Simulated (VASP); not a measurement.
Consider the following.

```
CELL_PARAMETERS angstrom
      2.00912    -3.32165     0.00000
      2.00912     3.32165     0.00000
      0.00000     0.00000     5.12339
ATOMIC_POSITIONS crystal
  Ni 0.00000 0.00000 0.50000
  Ni 0.00000 0.00000 0.00000
  Sb 0.33333 0.66667 0.25000
  Sb 0.67971 0.34637 0.75000
```

Method: PBE GGA, VASP's PBE PAW potentials (set 64) (plane waves; VASP). Settings: 400 eV cut-off, 8×8×6 Γ-centred mesh, first-order Methfessel-Paxton smearing of 0.10 eV, potentials Ni Sb.

Problem. Give the force on each atom (eV/Å).

Solution. 
| atom | Fx | Fy | Fz |
|---|---|---|---|
| Ni1 | 0.157 | 0.011 | -0.012 |
| Ni2 | 0.157 | 0.011 | 0.012 |
| Sb3 | 0.025 | -0.332 | 0.000 |
| Sb4 | -0.338 | 0.309 | 0.000 |

Problem. Give the stress tensor in GPa (positive for a compressed cell).

Solution. 
```
0.70  0.84  0.00
0.84  7.28  0.00
0.00  0.00  3.45
```
The pressure is its mean diagonal, 3.81 GPa.

The compound is NiSb in the NiAs type structure. The cell was not relaxed at this level, atoms are displaced from their ideal sites. The run is not spin-polarised, so no magnetic state was tried.
